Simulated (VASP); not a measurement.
Method: r2SCAN+rVV10, VASP's PBE PAW potentials (set 64) (plane waves; VASP).

VASP ran on this input.

File POSCAR:
```
Li2Se
1
    0.0000000000     3.0390052532     3.0390052532
    3.0390052532     0.0000000000     3.0390052532
    3.0390052532     3.0390052532     0.0000000000
Li Se
2 1
Direct
  0.2500000000   0.2500000000   0.2500000000
  0.7500000000   0.7500000000   0.7500000000
  1.0000000000   1.0000000000   0.0000000000
```

### KPOINTS
```
Regular mesh
0
G
7 7 7
```

**INCAR**
```
SYSTEM = Li2Se
PREC = Accurate
ENCUT = 520
EDIFF = 1E-7
NELM = 100
ALGO = Normal
LREAL = .FALSE.
LASPH = .TRUE.
ISMEAR = 0
SIGMA = 0.05
METAGGA = R2SCAN
LUSE_VDW = .TRUE.
BPARAM = 11.95
CPARAM = 0.0093
LMIXTAU = .TRUE.
LMAXMIX = 4
LWAVE = .FALSE.
LCHARG = .FALSE.
ISIF = 2
```

POTCAR, in this order: Li_sv Se (PBE.64 set). Program: vasp_std.

Output of the run:

File OSZICAR:
```
       N       E                     dE             d eps       ncg     rms          rms(c)
DAV:   1     0.255108205242E+02    0.25511E+02   -0.58367E+03   400   0.119E+03
DAV:   2    -0.182911776823E+02   -0.43802E+02   -0.41842E+02   508   0.196E+02
DAV:   3    -0.245372777135E+02   -0.62461E+01   -0.62307E+01   708   0.566E+01
DAV:   4    -0.247926959820E+02   -0.25542E+00   -0.25526E+00   596   0.130E+01
DAV:   5    -0.247971500385E+02   -0.44541E-02   -0.44537E-02   606   0.162E+00    0.299E+00
DAV:   6    -0.231879392899E+02    0.16092E+01   -0.73930E-01   610   0.592E+00    0.221E+00
DAV:   7    -0.227870832012E+02    0.40086E+00   -0.23493E-01   422   0.497E+00    0.637E-01
DAV:   8    -0.236750618126E+02   -0.88798E+00   -0.49601E-01   420   0.511E+00    0.521E-01
DAV:   9    -0.234621398316E+02    0.21292E+00   -0.19348E-02   454   0.158E+00    0.431E-01
DAV:  10    -0.229572734234E+02    0.50487E+00   -0.12310E-01   400   0.328E+00    0.213E-01
DAV:  11    -0.229545031322E+02    0.27703E-02   -0.52271E-02   402   0.345E+00    0.250E-01
DAV:  12    -0.230026754412E+02   -0.48172E-01   -0.78574E-03   458   0.139E+00    0.271E-01
DAV:  13    -0.230328920443E+02   -0.30217E-01   -0.22648E-03   486   0.679E-01    0.169E-01
DAV:  14    -0.230724014304E+02   -0.39509E-01   -0.19413E-02   402   0.196E+00    0.573E-02
DAV:  15    -0.230719968666E+02    0.40456E-03   -0.34119E-04   596   0.209E-01    0.670E-02
DAV:  16    -0.230718168353E+02    0.18003E-03   -0.31507E-05   420   0.915E-02    0.656E-02
DAV:  17    -0.230718351392E+02   -0.18304E-04   -0.20341E-05   424   0.712E-02    0.675E-02
DAV:  18    -0.230730848666E+02   -0.12497E-02   -0.40603E-04   404   0.244E-01    0.172E-01
DAV:  19    -0.230731079045E+02   -0.23038E-04   -0.80914E-05   442   0.112E-01    0.131E-01
DAV:  20    -0.230732855997E+02   -0.17770E-03   -0.59341E-04   400   0.224E-01    0.363E-02
DAV:  21    -0.230734393681E+02   -0.15377E-03   -0.41248E-04   400   0.238E-01    0.177E-02
DAV:  22    -0.230734650827E+02   -0.25715E-04   -0.61636E-05   426   0.113E-01    0.212E-02
DAV:  23    -0.230734800327E+02   -0.14950E-04   -0.83582E-06   442   0.356E-02    0.713E-03
DAV:  24    -0.230735144678E+02   -0.34435E-04   -0.22956E-05   404   0.605E-02    0.110E-02
DAV:  25    -0.230735109959E+02    0.34718E-05   -0.55582E-06   408   0.337E-02    0.523E-03
DAV:  26    -0.230735069429E+02    0.40531E-05   -0.40457E-07   462   0.843E-03    0.181E-03
DAV:  27    -0.230735055296E+02    0.14132E-05   -0.11709E-07   432   0.485E-03    0.461E-04
DAV:  28    -0.230735054125E+02    0.11711E-06   -0.52451E-08   364   0.337E-03    0.237E-04
DAV:  29    -0.230735053758E+02    0.36719E-07   -0.20573E-08   212   0.206E-03
   1 F= -.23073505E+02 E0= -.23073505E+02  d E =-.179858E-23
```

File OUTCAR:
```
------------------------ aborting loop because EDIFF is reached ----------------------------------------
  FORCE on cell =-STRESS in cart. coord.  units (eV):
  Direction    XX          YY          ZZ          XY          YZ          ZX
  --------------------------------------------------------------------------------------
  Total       -0.6902729     -0.6902729     -0.6902729      0.0000000     -0.0000000     -0.0000000
  in kB      -19.7018535    -19.7018535    -19.7018535      0.0000000     -0.0000000     -0.0000000
  external PRESSURE =     -19.7018535 kB  Pullay stress =       0.0000000 kB
  volume of cell :       56.13
      direct lattice vectors                 reciprocal lattice vectors
     0.000000000  3.039005253  3.039005253    -0.164527521  0.164527521  0.164527521
     3.039005253  0.000000000  3.039005253     0.164527521 -0.164527521  0.164527521
     3.039005253  3.039005253  0.000000000     0.164527521  0.164527521 -0.164527521
 POSITION                                       TOTAL-FORCE (eV/Angst)
 -----------------------------------------------------------------------------------
      1.51950      1.51950      1.51950        -0.000000     -0.000000     -0.000000
      4.55851      4.55851      4.55851         0.000000      0.000000      0.000000
      0.00000      0.00000      0.00000         0.000000     -0.000000      0.000000
 -----------------------------------------------------------------------------------
    total drift:                                0.000000     -0.000000      0.000000
  FREE ENERGIE OF THE ION-ELECTRON SYSTEM (eV)
  ---------------------------------------------------
  free  energy   TOTEN  =       -23.0735053758 eV

  energy  without entropy=      -23.0735053758  energy(sigma->0) =      -23.07350538
```
(Selected blocks of OUTCAR.)

The compound is Li2Se in the antifluorite structure. This cell is one point of a volume scan, at 1.06 of the reference volume.
